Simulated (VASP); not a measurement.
Level of theory: PBE GGA, VASP's PBE PAW potentials (set 64) (plane waves; VASP).

The input files of a VASP run:

### KPOINTS
```
Automatic mesh
0
Gamma
2 2 2
0.5 0.5 0.5
```

File POSCAR:
```
MgO
1.0
  0.0000000000   2.0548500000   2.0548500000
  2.0548500000   0.0000000000   2.0548500000
  2.0548500000   2.0548500000   0.0000000000
Mg O
1 1
Cart
  0.0000000000   0.0000000000   0.0000000000
  2.0548500000   2.0548500000   2.0548500000
```

**INCAR**
```
# general
SYSTEM=MgO
PREC  =Accurate
ENCUT =200
LREAL =.False.
LASPH =.True.

# electronic loop
EDIFF =1E-03
NELM  =100
ALGO  =Normal

# smearing
ISMEAR=0
SIGMA =0.01

# functional
GGA   =PE

# ions
ISIF  =2

# output
LWAVE =.False.
LCHARG=.False.
```

POTCAR, in this order: Mg O (PBE.64 set). Program: vasp_std.

Output of the run:

File OSZICAR:
```
       N       E                     dE             d eps       ncg     rms          rms(c)
DAV:   1    -0.265107691203E+01   -0.26511E+01   -0.35619E+03    32   0.398E+02
DAV:   2    -0.127777193570E+02   -0.10127E+02   -0.10127E+02    48   0.887E+01
DAV:   3    -0.128014376047E+02   -0.23718E-01   -0.23718E-01    32   0.501E+00
DAV:   4    -0.128014549250E+02   -0.17320E-04   -0.17320E-04    56   0.129E-01
DAV:   5    -0.128014549254E+02   -0.36289E-09   -0.36293E-09    24   0.355E-04    0.714E+00
DAV:   6    -0.124578470746E+02    0.34361E+00   -0.23164E-01    32   0.277E+00    0.432E+00
DAV:   7    -0.123311284848E+02    0.12672E+00   -0.88166E-02    32   0.187E+00    0.688E-01
DAV:   8    -0.123264003409E+02    0.47281E-02   -0.50489E-03    32   0.587E-01    0.543E-02
DAV:   9    -0.123264282202E+02   -0.27879E-04   -0.29396E-05    16   0.608E-02
   1 F= -.12326428E+02 E0= -.12326428E+02  d E =-.156982E-26
```

**OUTCAR**
```
------------------------ aborting loop because EDIFF is reached ----------------------------------------
  FORCE on cell =-STRESS in cart. coord.  units (eV):
  Direction    XX          YY          ZZ          XY          YZ          ZX
  --------------------------------------------------------------------------------------
  Total      -17.2301268    -17.2301268    -17.2301268     -0.0000000     -0.0000000     -0.0000000
  in kB    -1590.8479981  -1590.8479981  -1590.8479981     -0.0000000     -0.0000000     -0.0000000
  external PRESSURE =   -1590.8479981 kB  Pullay stress =       0.0000000 kB
  volume of cell :       17.35
      direct lattice vectors                 reciprocal lattice vectors
     0.000000000  2.054850000  2.054850000    -0.243326764  0.243326764  0.243326764
     2.054850000  0.000000000  2.054850000     0.243326764 -0.243326764  0.243326764
     2.054850000  2.054850000  0.000000000     0.243326764  0.243326764 -0.243326764
  FREE ENERGIE OF THE ION-ELECTRON SYSTEM (eV)
  ---------------------------------------------------
  free  energy   TOTEN  =       -12.3264282202 eV

  energy  without entropy=      -12.3264282202  energy(sigma->0) =      -12.32642822
```
(Selected blocks of OUTCAR.)

The cut-off of 200 eV is far too low for MgO: the large negative pressure is mostly Pulay error, not a sign of a stretched cell, and would pull relaxed volumes low. The total energy isn't converged in the cut-off either.

The structure is rock-salt MgO from a computed database's entry, with the cell scaled, so its lattice constant isn't the equilibrium one; how it stands against other phases isn't given here. The cell was not relaxed at this level. The k-mesh is coarse (spacing up to 1.32 per Å, 2π included), so the numbers may not be converged in it. The run is one of a series of settings (EDIFF = 1E-03, ENCUT = 200, KPOINTS 2×2×2 Γ-centred mesh shifted by (0.5, 0.5, 0.5) against the base run), some of them coarse on purpose.
